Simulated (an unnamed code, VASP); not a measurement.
# MgSc (Mg-Sc stack, (111) layers) in two plane-wave programs, part 2 of 2

Aim: how closely do two programs agree when they are given the same cell, functional and k mesh? The cell is taken from a series of runs on this material, whose earlier steps may have relaxed, scaled, displaced or heated it; both programs get it as it stands.

VASP 6.6.1 and the unnamed code.

So far: The structure; VASP: zone-centre phonons, LDA.

## Step 3: unnamed code: zone-centre phonons, LDA

Level of this step: the unnamed code beside VASP: Kohn-Sham DFT, plane waves, LDA (unnamed code).

The unnamed code runs on its PAW soft_1 files.

The same cell, functional (in two slightly different forms), mesh and smearing now go to the unnamed code, which takes its cutoff from its data sets.

input.yaml reads:

```yaml
crystal:
  lattice:
    - [3.0814921465, 0.0, 0.0]
    - [-1.5407460733, 2.6686504804, 0.0]
    - [0.0, 0.0, 29.1618382056]
  atoms:
    - { symbol: Mg, position: [0.0, 0.0, 0.1905982411] }
    - { symbol: Sc, position: [0.3333333333, 0.6666666667, 0.2785395376] }
  periodic: [true, true, false]
kpoints:
  mp_grid: { grid: [6, 6, 1] }
hamiltonian:
  xc: lda
  pseudopotentials: { kind: paw, paw: { folder: soft_1 }, xc_functional: pbe }
scf:
  occupations: { method: methfessel_paxton, width: 0.2 }
output:
  eigenvalues: true
phonons:
  method: dfpt
  qmesh: [2, 2, 1]
  temperatures: { t_max: 1000, t_step: 50 }
  qpath:
    path:
      - [0.0, 0.0, 0.0]
      - [0.5, 0.0, 0.0]
      - [0.33333333, 0.33333333, 0.0]
      - [0.0, 0.0, 0.0]
    npoints: 10
```

The run is started by

```console
$ dft run input.yaml --threads 4 --pin off --max-ram 12288MiB --backend cpu --events-out ev --progress --plain --runs-dir out
```

Numbers of over 12 decimals in the logs are rounded to 6 here.

The program printed:

```text
Engine: dft, aarch64-unknown-linux-gnu
Pseudopotentials: kind: paw
Pseudopotential: Mg, paw, valence charge 10, recommended cutoff 420 eV (normal), soft_1/Mg.paw
Pseudopotential: Sc, paw, valence charge 11, recommended cutoff 420 eV (normal), soft_1/Sc.paw
Functional definition: SPW92
  exchange = slater_x
  correlation = pw_c
Crystal: 2 atoms, lattice volume = 239.810 Å³
Basis set: ecut = 420 eV, 4669 PW (Γ), exchange–correlation on 48×48×400 points (8 copies of the dense FFT grid, shifted against one another)
Bands: 15, of which v1, the nominal top of the filled ones, is band 11 counted from 1 (10 counted from 0)
Symmetry: 6 space group operations
k-points: 7 of 36 (time reversal used)
Non-local potential: Mg, projectors of the file, l = 0: 3, l = 1: 2, l = 2: 1
Non-local potential: Sc, projectors of the file, l = 0: 3, l = 1: 2, l = 2: 3, l = 3: 1
PAW form: soft (Blöchl's): semilocal exchange-correlation on the pseudo side does not see the compensation charge
PAW frozen core: Mg, regenerated for the run's functional, and the local potential with it (the file was generated under x = pbe(κ = 0.804, μ = 0.219515), c = pbe(β = 0.066725))
PAW frozen core: Sc, regenerated for the run's functional, and the local potential with it (the file was generated under x = pbe(κ = 0.804, μ = 0.219515), c = pbe(β = 0.066725))
PAW one-centre angular grid: Mg, 110 points (default); XC on 64 Gauss nodes
PAW one-centre angular grid: Sc, 590 points (default); XC on 64 Gauss nodes
Initial density: superposition of atomic densities (neutral atoms: chi_scale 0, normalization atom)
Initial wavefunctions: pseudopotential atomic-orbital guess
Functional: x = slater, c = lda
SCF iter   1: F=—  HF=-3990.633844 eV  |F-HF|=—  |Δ(HF+E_count)|=         —  Δρ=2.14e-2  dr2=1.20e1  ethr=3.10e-3  ⟨swp⟩=11.4  Hψ=826  notcnv=0
preconditioner: auto → LDOS  [metal: Δε(μ)=0.102 eV  Ē_g=3.540 eV  σ=0.200 eV  W_gap=0.41  n_scr=16 (ndim 8)  ℏωp=5.4 eV  f_vac=0.726  D(μ)=6.58/eV (n_scr^D=20)  β→1.0]
SCF iter   2: F=—  HF=-3989.347857 eV  |F-HF|=—  |Δ(HF+E_count)|=    1.29e0  S|Δr|=    0.00e0  Δρ=1.38e-2  dr2=7.34e-1  ethr=3.10e-3  ⟨swp⟩=3.3  Hψ=277  notcnv=0
SCF iter   3: F=—  HF=-3989.346169 eV  |F-HF|=—  |Δ(HF+E_count)|=   1.69e-3  S|Δr|=    0.00e0  Δρ=3.59e-3  dr2=1.27e-1  ethr=3.10e-3  ⟨swp⟩=3.1  Hψ=217  notcnv=0
SCF iter   4: F=—  HF=-3989.340501 eV  |F-HF|=—  |Δ(HF+E_count)|=   5.67e-3  S|Δr|=    0.00e0  Δρ=1.88e-3  dr2=3.66e-2  ethr=6.07e-4  ⟨swp⟩=2.0  Hψ=166  notcnv=0
SCF iter   5: F=—  HF=-3989.336689 eV  |F-HF|=—  |Δ(HF+E_count)|=   3.81e-3  S|Δr|=    0.00e0  Δρ=6.10e-4  dr2=3.59e-3  ethr=1.74e-4  ⟨swp⟩=2.3  Hψ=146  notcnv=0
SCF iter   6: F=—  HF=-3989.336408 eV  |F-HF|=—  |Δ(HF+E_count)|=   2.82e-4  S|Δr|=    0.00e0  Δρ=3.92e-4  dr2=8.72e-4  ethr=1.71e-5  ⟨swp⟩=2.4  Hψ=161  notcnv=0
SCF iter   7: F=—  HF=-3989.336288 eV  |F-HF|=—  |Δ(HF+E_count)|=   1.20e-4  S|Δr|=    0.00e0  Δρ=9.02e-5  dr2=9.47e-5  ethr=4.15e-6  ⟨swp⟩=1.9  Hψ=134  notcnv=0
SCF iter   8: F=—  HF=-3989.336297 eV  |F-HF|=—  |Δ(HF+E_count)|=   9.31e-6  S|Δr|=    0.00e0  Δρ=2.33e-5  dr2=7.13e-6  ethr=4.51e-7  ⟨swp⟩=3.1  Hψ=157  notcnv=0
SCF iter   9: F=—  HF=-3989.336295 eV  |F-HF|=—  |Δ(HF+E_count)|=   2.04e-6  S|Δr|=    0.00e0  Δρ=1.18e-5  dr2=8.16e-7  ethr=3.40e-8  ⟨swp⟩=2.1  Hψ=134  notcnv=0
SCF iter  10: F=—  HF=-3989.336284 eV  |F-HF|=—  |Δ(HF+E_count)|=   1.18e-5  S|Δr|=    0.00e0  Δρ=2.47e-6  dr2=7.39e-8  ethr=3.89e-9  ⟨swp⟩=2.7  Hψ=152  notcnv=0
SCF iter  11: F=—  HF=-3989.336284 eV  |F-HF|=—  |Δ(HF+E_count)|=   1.10e-7  S|Δr|=    0.00e0  Δρ=1.02e-6  dr2=5.54e-9  ethr=3.52e-10  ⟨swp⟩=2.4  Hψ=151  notcnv=0
SCF iter  12: F=—  HF=-3989.336284 eV  |F-HF|=—  |Δ(HF+E_count)|=   3.00e-8  S|Δr|=    0.00e0  Δρ=3.48e-7  dr2=3.44e-10  ethr=2.64e-11  ⟨swp⟩=2.9  Hψ=173  notcnv=0
SCF iter  13: F=—  HF=-3989.336284 eV  |F-HF|=—  |Δ(HF+E_count)|=   2.52e-9  S|Δr|=    0.00e0  Δρ=8.83e-8  dr2=1.37e-11  ethr=1.64e-12  ⟨swp⟩=3.3  Hψ=219  notcnv=0
SCF iter  14: F=-3989.336284 eV  HF=-3989.336284 eV  |F-HF|=4.96e-11  |Δ(HF+E_count)|=  2.85e-10  S|Δr|=    0.00e0  Δρ=2.16e-8  dr2=1.59e-12  ethr=1.00e-12  ⟨swp⟩=11.9  Hψ=705  notcnv=0
SCF 1 converged in 14 iterations: F = -3989.336284 eV  dr2 = 1.59e-12
  greatest PAW one-centre occupation: 1.000 electrons in one spin orbital (limit 2), on the Mg atom at site 0 (counted from 0), in its partial waves of l = 1
phonons: the bands overlap, so this run is a metal and interpolates without the dipole-dipole term. If the crystal is really an insulator or semiconductor, its LO-TO splitting is missing
NSCF: frozen V_eff on 7 k-points
WARN: eigensolver did not converge in 2 slots of this pass, the one above among them; of largest residual over every band (k=1): 1 band(s) unlocked (lowest unlocked band 14, counted from 0; max residual 8.91e-5 eV among the unlocked bands, 8.91e-5 eV over every band); of lowest unlocked band (k=1): band 14
NSCF: frozen V_eff on 13 k-points
DFPT response loops at q = (0, 0, 0) (fractional): preconditioner auto → none (partly filled bands, converged f_vac=0.730); β = 0.50; Broyden in place of MSR1
NSCF: frozen V_eff on 26 k-points
DFPT response loops at q = (0, -0.5, 0) (fractional): mixed as the last ones told, above
SCF converged after 14 iterations
Stability not checked: this state was not tested for a lower state beside it, because cold or Methfessel-Paxton smearing, or corrected tetrahedra, fill the levels in a way that the test cannot read (fill_not_monotonic; see scf.lower_state_search)
Free energy (F): -3989.336284 eV
Harris-Foulkes:  -3989.336284 eV  (|F-HF|=4.96e-11)
Internal energy: -3989.325117 eV  (E = F + TS)
E sigma→0 (E₀):  -3989.333492 eV
Entropy (-TS):   -0.011167 eV (-5.583 meV/atom)
Fermi energy:    -4.150752 eV
--- Per-component energies (eV) ---
  E_band       = -769.097408
  E_kinetic    = 276.838499
  E_local      = -30324.553459  (includes V_loc(G=0)·N_el)
  E_nonlocal   = 343.727102
  E_hartree    = 14645.442100
  E_xc         = -109.379602
  E_vxc        = -136.804583  (∫ρ·V_xc dr)
  E_paw        = -1225.400273  (= ΣΔE_a)
  E_vpaw       = -219.189016  (= ΣTr[D̂ρ^β])
  E_aug_tail   = -0.000106  (compensation charges beyond the density's cutoff)
  E_ewald      = 12403.545218
  E_core_change = 0.455402  (= ΣΔE_core)
  E_smearing   = -0.011167  (= −TS)
  E_closure    = 0.000000  (closes the sum)
  Σ components = -3989.336284   (vs F -3989.336284, Δ=0.00e0)
--- Band table (eV; the first three rows and the last of 7) ---
  k-point 0: bands = [... 7 lower, -31.9344, -9.8779, -7.4661, -4.5462, -4.0692, -2.6523, -2.6523, -1.1456]
  k-point 1: bands = [... 7 lower, -31.9654, -9.2831, -6.7939, -4.3284, -3.7458, -3.1565, -2.1331, -1.4276]
  k-point 2: bands = [... 7 lower, -32.0267, -7.6390, -5.4280, -4.1994, -3.6974, -2.8183, -1.6019, -1.0313]
  k-point 6: bands = [... 7 lower, -32.2552, -4.5350, -4.5259, -3.8160, -3.6914, -3.6320, -1.7361, -1.2586]
--- Phonons (Γ-DFPT): 4 representative perturbations + reference (Σ response iterations 22) ---
  ASR residual: 4.011e-5 → 0.000e0 eV/Å²; symmetrization residual: 3.702e-6 eV/Å²
  ASR residual per site (eV/Å²): 4.01e-5 2.09e-5
  Γ frequencies (cm⁻¹): 0.00 0.00 0.00 96.15 96.15 189.58
--- Phonons (arbitrary-q DFPT): 2 irreducible q on the 2×2×1 mesh ---
  q = [0.0000, 0.0000, 0.0000] (star 1, of the zone-centre solve; hermiticity 3.55e-6, symmetrization 2.10e-11): 0.00 0.00 0.00 96.15 96.15 189.58
  q = [0.0000, -0.5000, 0.0000] (star 3, 6 solved perturbations on 13 of 36 k-point pairs; hermiticity 8.09e-7, symmetrization 1.92e-8): -103.26 127.33 158.92 186.42 218.66 231.15
  sum rule: each row above includes the acoustic sum rule's correction from the zone centre's row sums; it moved no ω² by more than (0.67 cm⁻¹)²
  mesh force constants: q→R imaginary residual 1.60e-17; ASR residual 4.011e-5 → 0.000e0 eV/Å²; symmetrization residual 2.665e-15 eV/Å²
  interpolated dispersion: 31 rows × 6 modes
  density of states and harmonic sums: on the 24×24×1 q-mesh, interpolated from the force constants of a 2×2×1 supercell (no non-analytic term)
  largest difference from the sums on the solved wave vectors: F 8.68e-2 eV, S 1.30e-4 and C_V 4.28e-5 eV/K
  zero-point energy: 0.051388 eV/cell   skipped modes (ω ≤ 0): 63, of them read as no rigid motion or as one in doubt: 60 (9.983e-1 modes/cell left out, lowest -103.26 cm⁻¹)   left out of the sums: 1.67e-1 of the cell's modes: C_V's classical limit lies that fraction below 3 k_B per atom; for a crystal, a wire or a layer, F and S can be off by more, and a phonons.interpolated_qmesh denser along its periods is the remedy for the sampling
```

Run time: 22 s. Hardware: 4 threads of Arm Neoverse V1, shared host; peak memory 0.67 GiB.

## Step 4: Side by side

Known differences besides the potentials themselves: the unnamed code cuts the interaction across the vacuum, VASP repeats the sheet without a dipole correction; VASP's run holds the zone centre alone; the data sets hold 21 valence electrons in the unnamed code (on its PAW soft_1 files) and 13 in VASP; the cutoff is 420 eV in the unnamed code and 600 eV in VASP; VASP's log shows a relativistic correction to its local exchange, the unnamed code's none. Total energies have different zeros and are not compared.

Both answers:

```tsv
quantity	unnamed code	VASP	difference
optical mode 1 to 2 (cm⁻¹)	96.2	95.1	+1.11 %
optical mode 3 (cm⁻¹)	189.6	189.5	+0.03 %
```

Modes are paired by rising frequency, not by their patterns, so a pair may set unlike modes beside each other; they are those without the splitting of longitudinal modes. Where the cell holds vacuum, a pressure given here is an average over it and none of the material.

## Step 5: What came out

```json
{
  "r.m.s. difference of the optical zone-centre modes, each program's sorted by frequency (zone-centre phonons, LDA)": "0.87 cm⁻¹",
  "difference in optical mode 1 to 2 (zone-centre phonons, LDA)": "+1.1 %"
}
```

In words: The r.m.s. difference of the optical zone-centre modes, each program's sorted by frequency is 0.87 cm⁻¹ (zone-centre phonons, LDA). The data sets hold unlike numbers of valence electrons (21 in the unnamed code and 13 in VASP), so part of the differences may come from the potentials. Among the rows given in per cent, the largest difference of the zone-centre phonons, LDA pair is in optical mode 1 to 2, +1.1 %. How closely two codes agree says nothing of how well the functional describes the real material.

[Lines on the potential files, build, host, timing and source positions are cut from VASP's logs without a mark.]

[Logs are printed without paths, hosts, clocks, repeated set-up lines and the standing remarks that a program may print on its own settings, such as how far it seeks lower states.]

[Hosts, paths, dates, database ids (printed as entryN), source tags and the programs' standing remarks are cut or masked in the printed files.]

[VASP runs that did not converge can be left out without a line of their own.]
